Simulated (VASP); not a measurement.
Method: PBEsol GGA, VASP's PBE PAW potentials (set 64) (plane waves; VASP). For the first row: Settings: 400 eV cut-off, 16×16×10 Γ-centred mesh, tetrahedra with Blöchl corrections, potentials Nb_sv Si.

| system | energy (eV/atom) |
|---|---|
| NbSi (hypothetical crystal, relaxed from the WC structure, space group P-6m2) | -8.7461 |
| Nb (bcc) | -10.9490 |
| Si (diamond) | -5.7459 |

The references are the elements' solids at the same level; no temperature or zero-point terms are added.

Question: What is the formation energy per atom of NbSi in this hypothetical structure?

Answer: The references average (1×(-10.9490) + 1×(-5.7459))/2 = -8.3475 eV, so the formation energy is -8.7461 − (-8.3475) = -0.399 eV/atom.
